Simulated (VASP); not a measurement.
Write the native input for VASP 6.6.1 that does the following.

```yaml
Task: single point
Functional: PBE
Potentials_or_basis: VASP PAW PBE potentials, release 64 (Na_pv, Mg, Pb_d)
Cutoff: 520 eV
k_mesh: 3 × 3 × 1
Occupations: fermi-dirac, width 0.1 eV
Spin: no spin polarisation
Dipole_correction: no
Further_INCAR_settings: ALGO = Fast; EDIFF = 1e-06; NBANDS = 40
```

The structure of Na2MgPb lies in POSCAR:

```
Na2MgPb
1.0
   -5.1903790000      0.0000000000      0.0000000000
    2.5626450000      4.4754700000      0.0000000000
    0.0000000000      0.0000000000    -21.2950860000
Na Mg Pb
4 2 2
Direct
    0.3263915304      0.6417692443      0.7187875644
    0.6757595261      0.3468916114      0.9599829275
    0.3610761319      0.6778984107      0.5501981067
    0.6361094713      0.3208049657      0.7941954308
    0.0436739848      0.9888831787      0.8874614078
    0.9949843304      0.0451595028      0.6242432644
    0.3081317179      0.6617383202      0.8715782129
    0.6802703290      0.3262128894      0.6333737746
```

The cell was built by a generator and needn't be a form met in nature.

The input as run:

INCAR

```
SYSTEM = Na2MgPb
ALGO     = Fast           ! electronic algorithm
EDIFF    = 1E-6           ! SCF threshold, eV
ENCUT    = 520            ! plane-wave cutoff, eV
GGA      = PE             ! functional
ISIF     = 2              ! what is computed and relaxed
ISMEAR   = -1             ! smearing method
LASPH    = .True.         ! aspherical terms in the spheres
LCHARG   = .False.        ! write CHGCAR
LREAL    = .False.        ! projectors in reciprocal space
LWAVE    = .False.        ! write WAVECAR
NBANDS   = 40             ! bands
NELM     = 60             ! most SCF steps
PREC     = Accurate       ! precision mode
SIGMA    = 0.1            ! smearing width, eV
```

KPOINTS

```
k-points
0
Gamma
  3 3 1
  0 0 0
```

Potentials or basis: VASP PAW PBE potentials, release 64 (Na_pv, Mg, Pb_d).

The run is started by

```bash
$ cat potpaw_PBE.64/Na_pv/POTCAR potpaw_PBE.64/Mg/POTCAR potpaw_PBE.64/Pb_d/POTCAR > POTCAR
$ mpirun -np 1 vasp_std > vasp.out
```

Results of the run:

- Largest force: 1.310 eV/Å
- Band gap on the k mesh: none (metal or under the smearing width)

Caveat: the k mesh is coarse (spacing up to 0.47 Å⁻¹), so the values aren't converged.

Wall time 2.4 min on 1 thread of AMD EPYC 9R45 96-Core Processor (Zen 5), with other jobs on the host, peak memory 0.56 GiB.
